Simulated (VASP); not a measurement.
Calculation: RPBE GGA, VASP's PBE PAW potentials (set 64) (plane waves; VASP 6.6.1).

VASP input:

**POSCAR**
```
MoSi2
1
   -1.6149791398     1.6149791398     3.9514959176
    1.6149791398    -1.6149791398     3.9514959176
    1.6149791398     1.6149791398    -3.9514959176
Si Mo
2 1
Direct
  0.6649941620   0.6649941620   0.0000000000
  0.3350058380   0.3350058380   0.0000000000
  0.0000000000   0.0000000000   0.0000000000
```

### KPOINTS
```
k-points along high-symmetry lines
10
Line-mode
Reciprocal
  0.000000   0.000000   0.000000 ! GAMMA
  0.000000   0.000000   0.500000 ! X

  0.000000   0.000000   0.500000 ! X
  0.250000   0.250000   0.250000 ! P

  0.250000   0.250000   0.250000 ! P
  0.000000   0.500000  -0.000000 ! N

  0.000000   0.500000  -0.000000 ! N
  0.000000   0.000000   0.000000 ! GAMMA

  0.000000   0.000000   0.000000 ! GAMMA
  0.500000   0.500000  -0.500000 ! M

  0.500000   0.500000  -0.500000 ! M
  0.291803   0.708197  -0.291803 ! S

 -0.291803   0.291803   0.291803 ! S_0
  0.000000   0.000000   0.000000 ! GAMMA

  0.000000   0.000000   0.500000 ! X
 -0.083607   0.083607   0.500000 ! R

  0.500000   0.500000  -0.083607 ! G
  0.500000   0.500000  -0.500000 ! M
```

INCAR:
```
# general
SYSTEM  = MoSi2
PREC    = Accurate
ENCUT   = 520
LREAL   = F
LASPH   = T
ICHARG  = 11

# electronic loop
EDIFF   = 1E-7
NELM    = 100
ALGO    = Normal
LMAXMIX = 4

# smearing
ISMEAR  = 0
SIGMA   = 0.05

# functional
GGA     = RP

# output
LWAVE   = F
LCHARG  = F
LORBIT  = 11
```

POTCAR, in this order: Si Mo_sv (PBE.64 set). Program: vasp_std. Read from the step before: CHGCAR.

Output

### OSZICAR
```
       N       E                     dE             d eps       ncg     rms          rms(c)
DAV:   1     0.124958089892E+03    0.12496E+03   -0.11672E+04  2716   0.139E+03
DAV:   2    -0.180670296853E+02   -0.14303E+03   -0.14116E+03  3295   0.334E+02
DAV:   3    -0.211249776525E+02   -0.30579E+01   -0.30072E+01  3659   0.438E+01
DAV:   4    -0.211414513804E+02   -0.16474E-01   -0.16472E-01  3058   0.368E+00
DAV:   5    -0.211416091222E+02   -0.15774E-03   -0.15772E-03  3716   0.334E-01
DAV:   6    -0.211416117543E+02   -0.26322E-05   -0.26330E-05  3142   0.400E-02
DAV:   7    -0.211416118297E+02   -0.75360E-07   -0.75201E-07  3678   0.534E-03
   1 F= -.21141612E+02 E0= -.21141354E+02  d E =-.516542E-03
```

OUTCAR:
```
 val. band max:       12.0923010124   @ k =  -0.0324   0.0324   0.0324

 cond. band min:      12.1507115012   @ k =   0.0000   0.0556   0.0000



 k-point     1 :       0.0000    0.0000    0.0000
  band No.  band energies     occupation
      1     -48.7826      2.00000
      2     -22.9164      2.00000
      3     -22.8544      2.00000
      4     -22.8544      2.00000
      5      -1.2554      2.00000
      6       5.7411      2.00000
      7       8.5656      2.00000
      8       9.0533      2.00000
      9       9.4211      2.00000
     10       9.4211      2.00000
     11      12.3256      0.00000
     12      15.0022      0.00000
     13      15.2016      0.00000
     14      15.4208      0.00000
     15      15.4208      0.00000

 k-point     2 :       0.0000    0.0000    0.0556
  band No.  band energies     occupation
      1     -48.7817      2.00000
      2     -22.9151      2.00000
      3     -22.8613      2.00000
      4     -22.8603      2.00000
      5      -1.1617      2.00000
      6       5.8244      2.00000
      7       8.2091      2.00000
      8       9.0764      2.00000
      9       9.1807      2.00000
     10       9.8120      2.00000
     11      11.9679      1.99998
     12      14.6819      0.00000
     13      15.2759      0.00000
     14      15.3652      0.00000
     15      15.4658      0.00000

 k-point     3 :       0.0000    0.0000    0.1111
  band No.  band energies     occupation
      1     -48.7789      2.00000
      2     -22.9112      2.00000
      3     -22.8808      2.00000
      4     -22.8773      2.00000
      5      -0.8847      2.00000
      6       6.0571      2.00000
      7       7.6950      2.00000
      8       8.5974      2.00000
      9       9.1495      2.00000
     10      10.3644      2.00000
     11      11.1113      2.00000
     12      14.2242      0.00000
     13      15.1991      0.00000
     14      15.5714      0.00000
     15      15.5906      0.00000

...
```

The density is held fixed in this step, so its total energy and stress have no physical meaning. The result is a metal: band 11 crosses the Fermi level (empty at Γ, filled further along the path), so the "val. band max" and "cond. band min" lines don't mark a band gap.

The compound is MoSi2 in the MoSi2 type structure. It was relaxed first.
